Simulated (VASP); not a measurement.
These are PBEsol GGA, VASP's PBE PAW potentials (set 64) (plane waves; VASP 6.6.1) values and carry that method's errors.

VASP ran on this input.

KPOINTS:
```
kpoints
0
gamma
 10 10 6
```

### POSCAR
```
ZrS2
1
    1.7417875304    -3.0168645557     0.0000000000
    1.7417875304     3.0168645557    -0.0000000000
   -0.0000000000    -0.0000000000     5.2875500184
Zr S
1 2
Direct
  0.0000000000   0.0000000000   0.0000000000
  0.3333330000   0.6666670000   0.2815646040
  0.6666670000   0.3333330000   0.7184353960
```

INCAR:
```
SYSTEM = ZrS2
PREC = Accurate
ENCUT = 500
EDIFF = 1E-6
NELM = 100
ALGO = Normal
LREAL = .FALSE.
LASPH = .TRUE.
ISMEAR = 1
SIGMA = 0.1
GGA = PS
LMAXMIX = 4
LWAVE = .FALSE.
LCHARG = .FALSE.
IBRION = 2
ISIF = 3
NSW = 40
EDIFFG = -0.02
PSTRESS = 100
```

POTCAR, in this order: Zr_sv S (PBE.64 set). Program: vasp_std.

The resulting files:

**OSZICAR**
```
       N       E                     dE             d eps       ncg     rms          rms(c)
DAV:   1     0.168795134718E+03    0.16880E+03   -0.12422E+04  2304   0.138E+03
DAV:   2    -0.148957877867E+02   -0.18369E+03   -0.18150E+03  3008   0.323E+02
DAV:   3    -0.237091880569E+02   -0.88134E+01   -0.87143E+01  4032   0.649E+01
DAV:   4    -0.238693673041E+02   -0.16018E+00   -0.16016E+00  3160   0.820E+00
DAV:   5    -0.238728003721E+02   -0.34331E-02   -0.34330E-02  3704   0.985E-01    0.208E+01
DAV:   6    -0.223782891773E+02    0.14945E+01   -0.63678E+00  2792   0.147E+01    0.101E+01
DAV:   7    -0.222884378086E+02    0.89851E-01   -0.72625E-01  3200   0.501E+00    0.377E+00
DAV:   8    -0.222930117911E+02   -0.45740E-02   -0.97755E-02  3200   0.199E+00    0.118E+00
DAV:   9    -0.222911756655E+02    0.18361E-02   -0.13455E-02  3080   0.876E-01    0.411E-01
DAV:  10    -0.222912426556E+02   -0.66990E-04   -0.12712E-03  3384   0.290E-01    0.964E-02
DAV:  11    -0.222912355424E+02    0.71132E-05   -0.94181E-05  3192   0.614E-02    0.380E-02
DAV:  12    -0.222912414565E+02   -0.59141E-05   -0.15584E-05  3192   0.376E-02    0.135E-02
DAV:  13    -0.222912410147E+02    0.44177E-06   -0.61898E-07  1992   0.688E-03
   1 F= -.18822875E+02 E0= -.18822927E+02  d E =-.188229E+02
```

File OUTCAR:
```
------------------------ aborting loop because EDIFF is reached ----------------------------------------
  FORCE on cell =-STRESS in cart. coord.  units (eV):
  Direction    XX          YY          ZZ          XY          YZ          ZX
  --------------------------------------------------------------------------------------
  Total        3.4215673      3.4215674      3.5233881     -0.0000000      0.0000000      0.0000000
  in kB       98.6507055     98.6507092    101.5864055     -0.0000000      0.0000000      0.0000000
  external PRESSURE =      -0.3707266 kB  Pullay stress =     100.0000000 kB
  volume of cell :       55.57
      direct lattice vectors                 reciprocal lattice vectors
     1.741787530 -3.016864556  0.000000000     0.287061419 -0.165734984  0.000000000
     1.741787530  3.016864556  0.000000000     0.287061419  0.165734984  0.000000000
     0.000000000  0.000000000  5.287550018     0.000000000  0.000000000  0.189123506
 POSITION                                       TOTAL-FORCE (eV/Angst)
 -----------------------------------------------------------------------------------
      0.00000      0.00000      0.00000        -0.000000      0.000000     -0.000000
      1.74179      1.00562      1.48879         0.000000      0.000000     -0.006057
      1.74179     -1.00562      3.79876         0.000000     -0.000000      0.006057
 -----------------------------------------------------------------------------------
    total drift:                               -0.000000     -0.000000      0.000000
  FREE ENERGIE OF THE ION-ELECTRON SYSTEM (eV)
  ---------------------------------------------------
  free  energy   TOTEN  =       -22.2912410147 eV

  energy  without entropy=      -22.2913966278  energy(sigma->0) =      -22.29129289
  enthalpy is  TOTEN    =       -18.8228752428 eV   P V=        3.4683657719

 reached required accuracy - stopping structural energy minimisation
```
(Selected blocks of OUTCAR.)

File OUTCAR:
```
 val. band max:        7.4422539848   @ k =   0.1000   0.0000   0.0000

 cond. band min:       7.5667277869   @ k =   0.0000   0.4000   0.3333


 Fermi energy:         7.4814693130

 k-point     1 :       0.0000    0.0000    0.0000
  band No.  band energies     occupation
      1     -41.4691      2.00000
      2     -19.6800      2.00000
      3     -19.4206      2.00000
      4     -19.4206      2.00000
      5      -6.6488      2.00000
      6      -4.1572      2.00000
      7       1.4203      2.00000
      8       4.1197      2.00000
      9       4.1197      2.00000
     10       7.1364      2.00001
     11       7.1365      2.00001
     12       7.7018     -0.00786
     13       8.6855     -0.00000
     14       8.6855     -0.00000
     15       9.0503     -0.00000
     16      11.5232      0.00000

 k-point     2 :       0.1000    0.0000    0.0000
  band No.  band energies     occupation
      1     -41.4654      2.00000
      2     -19.6697      2.00000
      3     -19.4663      2.00000
      4     -19.4302      2.00000
      5      -6.5162      2.00000
      6      -4.2063      2.00000
      7       1.5967      2.00000
      8       4.0228      2.00000
      9       4.1887      2.00000
     10       6.3047      2.00000
     11       6.7523      2.00000
     12       7.4423      1.61054
     13       8.6707     -0.00000
     14       9.0546     -0.00000
     15       9.2277     -0.00000
     16      11.5690      0.00000

 k-point     3 :       0.2000    0.0000    0.0000
  band No.  band energies     occupation
      1     -41.4554      2.00000
      2     -19.6432      2.00000
      3     -19.5832      2.00000
      4     -19.4551      2.00000
      5      -6.1500      2.00000
      6      -4.3343      2.00000
      7       2.0767      2.00000
      8       3.8267      2.00000
      9       4.3493      2.00000
     10       4.8722      2.00000
     11       6.1435      2.00000
     12       6.7171      2.00000
     13       8.3450     -0.00000
...
```

Without a dispersion term in the relaxation, distances and binding between the weakly bound layers, chains or molecules are unreliable, and so is what depends on them.

The compound is ZrS2 in the 1T layered structure. It was relaxed first under an external pressure of 10 GPa.
